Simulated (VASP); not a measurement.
# LaAs (Pm-3m) in VASP: single point with HSE06

Aim: the single point of LaAs with HSE06.

All numbers are computed with VASP 6.6.1; they aren't measurements. Logs are shortened: lines on timing, memory, paths and dates and some standing lists are left out, and cuts for length are marked.

## Step 1: The cell of the first run

Symmetry: Pm-3m, No. 221, cubic system. The conventional cell has a = 3.744 Å, b = 3.744 Å, c = 3.744 Å, α = 90.00°, β = 90.00°, γ = 90.00°. Within 4.3 Å of La (site symmetry m-3m) lie 8 As at 3.24 Å and 6 La at 3.74 Å. Within 4.3 Å of As (site symmetry m-3m) lie 8 La at 3.24 Å and 6 As at 3.74 Å.

## Step 2: Single point, HSE06

Contents of POSCAR:

```
LaAs
1.0
    3.7440549192      0.0000000000      0.0000000000
    0.0000000000      3.7440549192      0.0000000000
    0.0000000000      0.0000000000      3.7440549192
La As
1 1
Direct
    0.0000000000      0.0000000000      0.0000000000
    0.5000000000      0.5000000000      0.5000000000
```

Contents of INCAR.step1:

```
PREC = Accurate
ENCUT = 520
EDIFF = 1E-5
ISMEAR = -1
SIGMA = 0.02
LREAL = F
LASPH = T
NELM = 60
ALGO = Normal
ISIF = 2
LWAVE = T
LCHARG = F
NBANDS = 15
GGA = PE
```

Contents of INCAR.step2:

```
PREC = Accurate
ENCUT = 520
EDIFF = 1E-6
ISMEAR = -1
SIGMA = 0.02
LREAL = F
LASPH = T
NELM = 60
ALGO = Normal
ISIF = 2
LWAVE = F
LCHARG = F
GGA = PE
LHFCALC = T
HFSCREEN = 0.2079
PRECFOCK = Normal
NBANDS = 15
ISTART = 1
```

Contents of KPOINTS:

```
regular mesh
0
Gamma
  4 4 4
```

Potentials or basis: VASP PAW PBE potentials, release 64 (La, As).

Command:

```
$ cat potpaw_PBE.64/La/POTCAR potpaw_PBE.64/As/POTCAR > POTCAR
$ cp INCAR.step1 INCAR
$ mpirun -np 1 vasp_std > vasp.out
$ cp INCAR.step2 INCAR
$ mpirun -np 1 vasp_std > vasp.out
```

OUTCAR:

```text
PREC = Accurate
   ENCUT = 520
   EDIFF = 1E-6
   ISMEAR = -1
   LREAL = F
   LASPH = T
   NELM = 60
   ISIF = 2
   GGA = PE
   LHFCALC = T
   HFSCREEN = 0.2079
   PRECFOCK = Normal
   ISTART = 1

 ion  position               nearest neighbor table
   1  0.000  0.000  0.000-   2 3.24   2 3.24   2 3.24   2 3.24   2 3.24   2 3.24   2 3.24   2 3.24

   2  0.500  0.500  0.500-   1 3.24   1 3.24   1 3.24   1 3.24   1 3.24   1 3.24   1 3.24   1 3.24

  LATTYP: Found a simple cubic cell.
 ALAT       =     3.7440549192

  Lattice vectors:

 A1 = (   3.7440549192,   0.0000000000,   0.0000000000)
 A2 = (   0.0000000000,   3.7440549192,   0.0000000000)
 A3 = (   0.0000000000,   0.0000000000,   3.7440549192)

Analysis of symmetry for initial positions (statically):
=====================================================================
 Subroutine PRICEL returns:
 Original cell was already a primitive cell.

 Routine SETGRP: Setting up the symmetry group for a
 simple cubic supercell.

 Subroutine GETGRP returns: Found 48 space group operations
 (whereof 48 operations were pure point group operations)
 out of a pool of 48 trial point group operations.

The static configuration has the point symmetry O_h .

Analysis of symmetry for dynamics (positions and initial velocities):
=====================================================================
 Subroutine PRICEL returns:
 Original cell was already a primitive cell.

 Routine SETGRP: Setting up the symmetry group for a
 simple cubic supercell.

 Subroutine GETGRP returns: Found 48 space group operations
 (whereof 48 operations were pure point group operations)
 out of a pool of 48 trial point group operations.

The dynamic configuration has the point symmetry O_h .

 Subroutine INISYM returns: Found 48 space group operations
 (whereof 48 operations are pure point group operations),
 and found     1 'primitive' translations

----------------------------------------------------------------------------------------

                                     Primitive cell

  volume of cell :      52.4840

  direct lattice vectors                    reciprocal lattice vectors
     3.744054919  0.000000000  0.000000000     0.267090099  0.000000000  0.000000000
     0.000000000  3.744054919  0.000000000     0.000000000  0.267090099  0.000000000
     0.000000000  0.000000000  3.744054919     0.000000000  0.000000000  0.267090099

  length of vectors
     3.744054919  3.744054919  3.744054919     0.267090099  0.267090099  0.267090099

  position of ions in fractional coordinates (direct lattice)
     0.000000000  0.000000000  0.000000000
     0.500000000  0.500000000  0.500000000

  ion indices of the primitive-cell ions
   primitive index   ion index
                 1           1
                 2           2

----------------------------------------------------------------------------------------

 KPOINTS: regular mesh

Automatic generation of k-mesh.
 Grid dimensions read from file:
 generate k-points for:    4    4    4

 Generating k-lattice:

  Cartesian coordinates                     Fractional coordinates (reciprocal lattice)
     0.066772525  0.000000000  0.000000000     0.250000000  0.000000000  0.000000000
     0.000000000  0.066772525  0.000000000     0.000000000  0.250000000  0.000000000
     0.000000000  0.000000000  0.066772525     0.000000000  0.000000000  0.250000000

  Length of vectors
     0.066772525  0.066772525  0.066772525

  Shift w.r.t. Gamma in fractional coordinates (k-lattice)
     0.000000000  0.000000000  0.000000000

 Subroutine IBZKPT returns following result:
 ===========================================

 Found     10 irreducible k-points:

 Following reciprocal coordinates:
            Coordinates               Weight
  0.000000  0.000000  0.000000      1.000000
  0.250000  0.000000  0.000000      6.000000
  0.500000  0.000000  0.000000      3.000000
  0.250000  0.250000  0.000000     12.000000
  0.500000  0.250000  0.000000     12.000000
  0.500000  0.500000  0.000000      3.000000
  0.250000  0.250000  0.250000      8.000000
  0.500000  0.250000  0.250000     12.000000
  0.500000  0.500000  0.250000      6.000000
  0.500000  0.500000  0.500000      1.000000
   k-points           NKPTS =     10   k-points in BZ     NKDIM =     64   number of bands    NBANDS=     15
   number of dos      NEDOS =    301   number of ions     NIONS =      2
   total plane-waves  NPLWV =  21952
   dimension x,y,z NGX =    28 NGY =   28 NGZ =   28
   dimension x,y,z NGXF=    56 NGYF=   56 NGZF=   56
   ions per type =               1   1
   NGX,Y,Z   is equivalent  to a cutoff of  12.43, 12.43, 12.43 a.u.
   NGXF,Y,Z  is equivalent  to a cutoff of  24.87, 24.87, 24.87 a.u.
 SYSTEM =  unknown system
   PREC   = accura    normal or accurate (medium, high low for compatibility)
   ISTART =      1    job   : 0-new  1-cont  2-samecut
   ICHARG =      0    charge: 1-file 2-atom 10-const
   ISPIN  =      1    spin polarized calculation?
   LNONCOLLINEAR =      F non collinear calculations
   LSORBIT =      F    spin-orbit coupling
   LASPH  =      T    aspherical Exc in radial PAW
   ENCUT  =  520.0 eV  38.22 Ry    6.18 a.u.   6.96  6.96  6.96*2*pi/ulx,y,z
   NELM   =     60;   NELMIN=  2; NELMDL=  0     # of ELM steps
   EDIFF  = 0.1E-05   stopping-criterion for ELM
   LREAL  =      F    real-space projection
   EDIFFG = 0.1E-04   stopping-criterion for IOM
   NSW    =      0    number of steps for IOM
   IBRION =     -1    ionic relax: 0-MD 1-quasi-New 2-CG
   NFREE  =      0    steps in history (QN), initial steepest desc. (CG)
   ISIF   =      2    stress and relaxation
   ISYM   =      3    0-nonsym 1-usesym 2-fastsym
   POTIM  = 0.5000    time-step for ionic-motion
   TEBEG  =    0.0;   TEEND  =   0.0 temperature during run
   PSTRESS=    0.0 pullay stress
   NELECT =      16.0000    total number of electrons
   NUPDOWN=      -1.0000    fix difference up-down
   EMIN   =  10.00;   EMAX   =-10.00  energy-range for DOS
   EFERMI =   0.00;   METHOD = LEGACY
   ISMEAR =    -1;   SIGMA  =   0.02  broadening in eV -4-tet -1-fermi 0-gaus
   EFERMI_NEDOS =   21; number of points for ismear=-14 and -15
   IALGO  =     38    algorithm
   IMIX   =      1    mixing-type and parameters
     AMIX     =   0.40;   BMIX     =  1.00
     AMIX_MAG =   1.60;   BMIX_MAG =  1.00
  volume/ion in A,a.u.               =      26.24       177.09
  Fermi-wavevector in a.u.,A,eV,Ry     =   1.101808  2.082115 16.517214  1.213981
  Thomas-Fermi vector in A             =   2.238241
   LORBIT       =      0    0 simple, 1 ext, 2 COOP (PROOUT), +10 PAW based schemes
   GGA     = PE    functional components
   LHFCALC =     T    Hartree Fock is set to
   PRECFOCK=normal    Normal, Fast or Accurate (Low or Medium for compatibility)
   ENCUT4O =  -1.0   cutoff for four orbital integrals eV
   NKREDX  =     1    reduce k-point grid by
   NKREDY  =     1    reduce k-point grid by
   NKREDZ  =     1    reduce k-point grid by
   AEXX    =    0.2500 exact exchange contribution
   HFSCREEN=    0.2079 screening length (either q_TF or 0.3 A-1)
   HFSCREENC=   0.2079 screening length for correlation (either q_TF or 0.3 A-1)
   ENCUTFOCK=  -1.0 apply spherical cutoff to Coloumb kernel
   IVDW    =     0    specifies the selected vdW correction
   LEPSILON=     F    determine dielectric tensor
   LRPA    =     F    only Hartree local field effects (RPA)
 non-spin polarized calculation
  energy-cutoff  :      520.00
  volume of cell :       52.48
 maximum number of plane-waves:      1432
 NGX is ok and might be reduce to    28
  NGX = 24; NGY = 24; NGZ = 24

 number of electron      15.9999998 magnetization

 Free energy of the ion-electron system (eV)
  ---------------------------------------------------
  ext. energy  EPLUGINS =         0.00000000
  ---------------------------------------------------
  free energy    TOTEN  =       -13.35756313 eV

  energy without entropy =      -13.35517619  energy(sigma->0) =      -13.35636966

 E-fermi :   7.4583     XC(G=0):  -8.4500

 val. band max:        7.4444015645   @ k =   0.2500   0.0000   0.0000
 cond. band min:       7.7775780093   @ k =   0.0000   0.0000   0.0000
 fundamental gap:      0.3331764449
 Fermi energy:         7.4582645177

 k-point     1 :       0.0000    0.0000    0.0000
  band No.  band energies     occupation
      1     -28.0344      2.00000
      2     -10.2551      2.00000
      3     -10.2551      2.00000
      4     -10.2551      2.00000
      5      -4.4076      2.00000
      6       6.9727      2.00000
      7       6.9727      2.00000
      8       7.7776      0.00000
      9       7.7776      0.00000
     10       7.7776      0.00000
     11      11.6039      0.00000
     12      11.6039      0.00000
     13      11.6039      0.00000
     14      11.9281      0.00000
     15      12.4615      0.00000

 k-point     2 :       0.2500    0.0000    0.0000
  band No.  band energies     occupation
      1     -27.9956      2.00000
      2     -10.8172      2.00000
      3     -10.2002      2.00000
      4     -10.2002      2.00000
      5      -3.6580      2.00000
      6       4.6063      2.00000
      7       7.0697      2.00000
      8       7.0697      2.00000
      9       7.4444      1.33333
     10       9.4958      0.00000
     11      11.2414      0.00000
     12      11.4857      0.00000
     13      11.4857      0.00000
     14      11.7997      0.00000
     15      12.0969      0.00000

 k-point     3 :       0.5000    0.0000    0.0000
  band No.  band energies     occupation
      1     -27.9562      2.00000
      2     -11.2974      2.00000
      3     -10.1439      2.00000
      4     -10.1439      2.00000
      5      -2.8011      2.00000
      6       2.8069      2.00000
      7       6.4639      2.00000
      8       6.4639      2.00000
      9       8.1233      0.00000
     10      10.6089      0.00000
     11      11.4067      0.00000
     12      11.5602      0.00000
     13      11.5602      0.00000
     14      11.7303      0.00000
     15      12.1073      0.00000

 k-point     4 :       0.2500    0.2500    0.0000
  band No.  band energies     occupation
      1     -27.9577      2.00000
      2     -10.7684      2.00000
      3     -10.6426      2.00000
      4     -10.1526      2.00000
      5      -3.3347      2.00000
      6       4.5023      2.00000
      7       5.7241      2.00000
      8       7.1300      2.00000
      9       8.6084      0.00000
     10      10.2996      0.00000
     11      10.6873      0.00000
     12      10.8273      0.00000
     13      11.7039      0.00000
     14      11.7051      0.00000
     15      11.9310      0.00000
[... 55 lines left out ...]
 k-point     8 :       0.5000    0.2500    0.2500
  band No.  band energies     occupation
      1     -27.8837      2.00000
      2     -11.0311      2.00000
      3     -10.5522      2.00000
      4     -10.4884      2.00000
      5      -2.9674      2.00000
      6       4.0448      2.00000
      7       4.3552      2.00000
      8       6.5020      2.00000
      9       9.7976      0.00000
     10       9.8202      0.00000
     11      10.7284      0.00000
     12      11.5751      0.00000
     13      11.7870      0.00000
     14      11.8473      0.00000
     15      12.0218      0.00000

 k-point     9 :       0.5000    0.5000    0.2500
  band No.  band energies     occupation
      1     -27.8477      2.00000
      2     -10.9031      2.00000
      3     -10.9031      2.00000
      4     -10.4485      2.00000
      5      -2.9029      2.00000
      6       3.9971      2.00000
      7       3.9971      2.00000
      8       5.0224      2.00000
      9       9.7562      0.00000
     10      11.4652      0.00000
     11      11.4652      0.00000
     12      11.8756      0.00000
     13      11.8756      0.00000
     14      11.9373      0.00000
     15      12.0648      0.00000

 k-point    10 :       0.5000    0.5000    0.5000
  band No.  band energies     occupation
      1     -27.8129      2.00000
      2     -10.8063      2.00000
      3     -10.8063      2.00000
      4     -10.8063      2.00000
      5      -2.3063      2.00000
      6       3.1252      2.00000
      7       3.1252      2.00000
      8       3.1252      2.00000
      9      11.5970      0.00000
     10      11.5970      0.00000
     11      11.5970      0.00000
     12      12.0298      0.00000
     13      12.0298      0.00000
     14      12.0298      0.00000
     15      12.0388      0.00000

------------------------ aborting loop because EDIFF is reached ----------------------------------------

  FORCE on cell =-STRESS in cart. coord.  units (eV):
  Direction    XX          YY          ZZ          XY          YZ          ZX
  --------------------------------------------------------------------------------------
  -------------------------------------------------------------------------------------
  Total       -0.4394778     -0.4394778     -0.4394778     -0.0000000      0.0000000     -0.0000000
  in kB      -13.4159337    -13.4159337    -13.4159337     -0.0000000      0.0000000     -0.0000000
  external PRESSURE =     -13.4159337 kB  Pullay stress =       0.0000000 kB

 VOLUME and BASIS-vectors are now :
 -----------------------------------------------------------------------------
  energy-cutoff  :      520.00
  volume of cell :       52.48
      direct lattice vectors                 reciprocal lattice vectors
     3.744054919  0.000000000  0.000000000     0.267090099  0.000000000  0.000000000
     0.000000000  3.744054919  0.000000000     0.000000000  0.267090099  0.000000000
     0.000000000  0.000000000  3.744054919     0.000000000  0.000000000  0.267090099

 POSITION                                       TOTAL-FORCE (eV/Angst)
 -----------------------------------------------------------------------------------
      0.00000      0.00000      0.00000         0.000000      0.000000      0.000000
      1.87203      1.87203      1.87203         0.000000      0.000000      0.000000
 -----------------------------------------------------------------------------------
    total drift:                                0.000008      0.000003     -0.000000

  FREE ENERGIE OF THE ION-ELECTRON SYSTEM (eV)
  ---------------------------------------------------
  free  energy   TOTEN  =       -13.3575631293 eV

  energy  without entropy=      -13.3551761868  energy(sigma->0) =      -13.35636966
```

Run time: 5.7 min. Hardware: 1 thread of Intel Xeon Platinum 8375C at 2.90GHz (Ice Lake), shared host; peak memory 0.28 GiB.

Results:

- Free energy: -13.3576 eV
- Pressure: -1.3 GPa
- Band gap on the k mesh: zero (band 8 reaches 7.89 eV, above the bottom of band 9 at 7.44 eV)

Caveat: the k points lie up to 0.42 Å⁻¹ apart; the PAW data sets were made with another functional, which shifts forces and pressure a little; spin-orbit coupling is left out, which moves the levels of the heavy elements.
